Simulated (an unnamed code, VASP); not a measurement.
**Two plane-wave programs on PPt**

```
CELL_PARAMETERS angstrom
0.00000 2.50850 2.50850
2.50850 0.00000 2.50850
2.50850 2.50850 0.00000
ATOMIC_POSITIONS crystal
P 0.00000 0.00000 0.00000
Pt 0.50000 0.50000 0.50000
```

The cell was built by a generator and needn't be a form met in nature.

Alike in both runs: functional PBE; k mesh 6 × 6 × 6; no spin polarisation.

The unnamed code relaxed the structure, and its values are those at the end. VASP's run is a single point on that final structure, the one shown.

|  | VASP | unnamed code |
| --- | --- | --- |
| version | VASP 6.6.1 | unnamed code |
| potentials or method | VASP PAW PBE potentials, release 64 (P, Pt) | PAW plane waves |
| plane-wave cutoff (eV) | 520 | 420 |
| occupations | methfessel-paxton of order 1, width 0.1791 eV | cold, width 0.1791 eV |
| valence electrons in the cell | 15 | 23 |

The unnamed code gave:

```
gap on the k mesh at the Fermi level (eV) : none
pressure (GPa)                            : 0.0
```

What did VASP give for the same quantities?

gap on the k mesh at the Fermi level (eV): none; pressure (GPa): -0.2.

A gap of «none» marks a metal or a gap that the smearing closes. The two sets of potentials don't hold the same shells in valence.

Caveats: the k mesh is coarse (spacing up to 0.36 Å⁻¹), so the values aren't converged. Spin-orbit coupling is left out, which matters for the levels of Pt.
